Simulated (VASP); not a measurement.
The cell holds one Ag (fcc) (210) slab, with vacuum along c, ions free to move until forces fall under 0.03 eV/Å, no reconstruction beyond this cell, dipole correction on.

Here is the system:

```
Ag
1.0
    5.07960     0.00000     0.00000
    3.38640     3.78611     0.00000
    0.00000     0.00000    30.04923
Ag
16
Direct
  0.74786   0.74786   0.27234
  0.04972   0.04972   0.29866
  0.35267   0.35267   0.32798
  0.64873   0.64873   0.36116
  0.94934   0.94934   0.39188
  0.25093   0.25093   0.42224
  0.55108   0.55108   0.45330
  0.85064   0.85064   0.48449
  0.14936   0.14936   0.51551
  0.44892   0.44892   0.54670
  0.74907   0.74907   0.57776
  0.05066   0.05066   0.60812
  0.35127   0.35127   0.63884
  0.64733   0.64733   0.67202
  0.95028   0.95028   0.70134
  0.25214   0.25214   0.72766
```

The numbers are results of PBE GGA, VASP's PBE PAW potentials (set 64) (plane waves; VASP), not measurements. Settings: 400 eV cut-off, 7×7×1 Γ-centred mesh, first-order Methfessel-Paxton smearing of 0.10 eV, potentials Ag.

Slab and bulk use different k-meshes, so the surface energy is good to a few per cent at best.

Predict its surface energy, work function, band gap (on the k-mesh).

The surface energy comes out as 0.87 J/m². The work function is 4.14 eV and the band gap (on the k-mesh) comes out as none (metal, semimetal or under 0.01 eV).

The cell is a thin slab with vacuum, built from Ag (fcc): (210) face.
